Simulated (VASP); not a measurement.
All values below come from vdW-DF2, VASP's PBE PAW potentials (set 64) (plane waves; VASP).

Input for VASP

POSCAR:
```
NbN
3.1951310
  0.0000000000   0.7071067303   0.7071067303
  0.7071067303   0.0000000000   0.7071067303
  0.7071067303   0.7071067303   0.0000000000
Nb N
1 1
direct
  0.0000000000   0.0000000000   0.0000000000
  0.5000000000   0.5000000000   0.5000000000
```

File KPOINTS:
```
k-points along high-symmetry lines
15
Line-mode
Reciprocal
  0.000000   0.000000   0.000000 ! GAMMA
  0.500000   0.000000   0.500000 ! X

  0.500000   0.000000   0.500000 ! X
  0.625000   0.250000   0.625000 ! U

  0.375000   0.375000   0.750000 ! K
  0.000000   0.000000   0.000000 ! GAMMA

  0.000000   0.000000   0.000000 ! GAMMA
  0.500000   0.500000   0.500000 ! L

  0.500000   0.500000   0.500000 ! L
  0.500000   0.250000   0.750000 ! W

  0.500000   0.250000   0.750000 ! W
  0.500000   0.000000   0.500000 ! X
```

INCAR:
```
SYSTEM = NbN
PREC = Accurate
ENCUT = 520
EDIFF = 1E-7
NELM = 100
ALGO = Normal
LREAL = .FALSE.
LASPH = .TRUE.
ISMEAR = 0
SIGMA = 0.05
GGA = ML
ZAB_VDW = -1.8867
LUSE_VDW = .TRUE.
AGGAC = 0.0
LMAXMIX = 4
LWAVE = .FALSE.
LCHARG = .FALSE.
LORBIT = 11
ICHARG = 11
```

POTCAR, in this order: Nb_sv N (PBE.64 set). Program: vasp_std. Read from the step before: CHGCAR.

Output

**OSZICAR**
```
       N       E                     dE             d eps       ncg     rms          rms(c)
DAV:   1     0.175895970619E+03    0.17590E+03   -0.10533E+04  2348   0.145E+03
DAV:   2    -0.376668317085E+01   -0.17966E+03   -0.17383E+03  2756   0.493E+02
DAV:   3    -0.127558542477E+02   -0.89892E+01   -0.86365E+01  3336   0.931E+01
DAV:   4    -0.133006003111E+02   -0.54475E+00   -0.54135E+00  3423   0.220E+01
DAV:   5    -0.133221257466E+02   -0.21525E-01   -0.21481E-01  3498   0.338E+00
DAV:   6    -0.133229467912E+02   -0.82104E-03   -0.82101E-03  3496   0.515E-01
DAV:   7    -0.133229557691E+02   -0.89779E-05   -0.89786E-05  3258   0.474E-02
DAV:   8    -0.133229559699E+02   -0.20083E-06   -0.20059E-06  2615   0.677E-03
DAV:   9    -0.133229559805E+02   -0.10580E-07   -0.96452E-08  2302   0.165E-03
   1 F= -.13322956E+02 E0= -.13322488E+02  d E =-.936599E-03
```

### OUTCAR
```
 val. band max:       12.1859339964   @ k =   0.2143   0.2143   0.2143

 cond. band min:      12.1957422156   @ k =   0.1339   0.1339   0.2679



 k-point     1 :       0.0000    0.0000    0.0000
  band No.  band energies     occupation
      1     -43.8753      2.00000
      2     -19.5282      2.00000
      3     -19.5282      2.00000
      4     -19.5282      2.00000
      5      -4.1011      2.00000
      6       9.7575      2.00000
      7       9.7575      2.00000
      8       9.7575      2.00000
      9      11.0833      2.00000
     10      11.0833      2.00000
     11      11.0833      2.00000
     12      12.8099      0.00000
     13      12.8099      0.00000

 k-point     2 :       0.0357    0.0000    0.0357
  band No.  band energies     occupation
      1     -43.8738      2.00000
      2     -19.5376      2.00000
      3     -19.5313      2.00000
      4     -19.5313      2.00000
      5      -4.0710      2.00000
      6       9.4631      2.00000
      7       9.6648      2.00000
      8       9.6648      2.00000
      9      11.0373      2.00000
     10      11.2264      2.00000
     11      11.2264      2.00000
     12      12.8258      0.00000
     13      13.0829      0.00000

 k-point     3 :       0.0714    0.0000    0.0714
  band No.  band energies     occupation
      1     -43.8695      2.00000
      2     -19.5651      2.00000
      3     -19.5403      2.00000
      4     -19.5403      2.00000
      5      -3.9843      2.00000
      6       8.8143      2.00000
      7       9.4666      2.00000
      8       9.4666      2.00000
      9      10.9051      2.00000
     10      11.5734      2.00000
     11      11.5734      2.00000
     12      12.8732      0.00000
     13      13.6393      0.00000

 k-point     4 :       0.1071    0.0000    0.1071
  band No.  band energies     occupation
      1     -43.8625      2.00000
      2     -19.6084      2.00000
      3     -19.5548      2.00000
      4     -19.5548      2.00000
...
```

The density is held fixed in this step, so its total energy and stress have no physical meaning.

The compound is NbN in the rock salt structure, the cubic δ form, which competes with hexagonal ones. It was relaxed first, which changed the volume by +9 %.
